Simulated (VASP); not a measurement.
A convergence study with VASP on RuAl (CsCl type): a few settings are varied, all else stays as given below, so the limit is that of these other settings. The cell's lengths are 1 % over those of the tabulated start and one atom is moved, so it is off equilibrium.

```xyz
2
Lattice="3.0199 0.0000 0.0000 0.0000 3.0199 0.0000 0.0000 0.0000 3.0199" Properties=species:S:1:pos:R:3 pbc="T T T"
Al     1.5099     1.5099     1.5099
Ru     0.0606     0.0000     0.0000
```

Calculation: PBE GGA, VASP's PBE PAW potentials (set 64) (plane waves; VASP). The last row used: LREAL = Auto, 600 eV cut-off, 10×10×10 Γ-centred mesh, first-order Methfessel-Paxton smearing of 0.10 eV, potentials Al Ru_pv.

```csv
setting,E (eV/atom),pressure (GPa),largest force (eV/Å),plane waves
"ENCUT = 300, LREAL = .FALSE., PREC = Normal",…,-3.28,0.429,341
"ENCUT = 400, LREAL = .FALSE., PREC = Normal",-7.1211,-3.38,0.427,516
"ENCUT = 500, LREAL = .FALSE., PREC = Normal",-7.1221,-2.92,0.427,739
"ENCUT = 600, LREAL = .FALSE., PREC = Normal",-7.1221,-2.95,0.427,938
"ENCUT = 500, LREAL = .FALSE., PREC = Accurate",-7.1221,-2.91,0.427,739
"ENCUT = 600, LREAL = .FALSE., PREC = Accurate",-7.1221,-2.95,0.427,938
"ENCUT = 300, LREAL = Auto, PREC = Normal",-7.1208,-3.28,0.428,341
"ENCUT = 400, LREAL = Auto, PREC = Normal",-7.1219,-3.48,0.428,516
"ENCUT = 500, LREAL = Auto, PREC = Normal",-7.1219,-3.01,0.434,739
"ENCUT = 600, LREAL = Auto, PREC = Normal",-7.1216,-3.14,0.432,938
"ENCUT = 300, LREAL = Auto, PREC = Accurate",-7.1205,-3.27,0.429,341
"ENCUT = 400, LREAL = Auto, PREC = Accurate",-7.1215,-3.39,0.427,516
"ENCUT = 500, LREAL = Auto, PREC = Accurate",-7.1224,-2.88,0.428,739
"ENCUT = 600, LREAL = Auto, PREC = Accurate",-7.1223,-2.91,0.427,938
```

Task: Fill in the missing entries.

Result: 
- ENCUT = 300, LREAL = .FALSE., PREC = Normal, E (eV/atom): -7.1204

Left out are rungs that failed or repeat a setting and relaxations that didn't move; long series are thinned to 24 rows.

The compound is RuAl in the CsCl type structure. The cell was not relaxed at this level, it is distorted from the ideal structure. The electron count is odd and the run is not spin-polarised, which forces a metal.
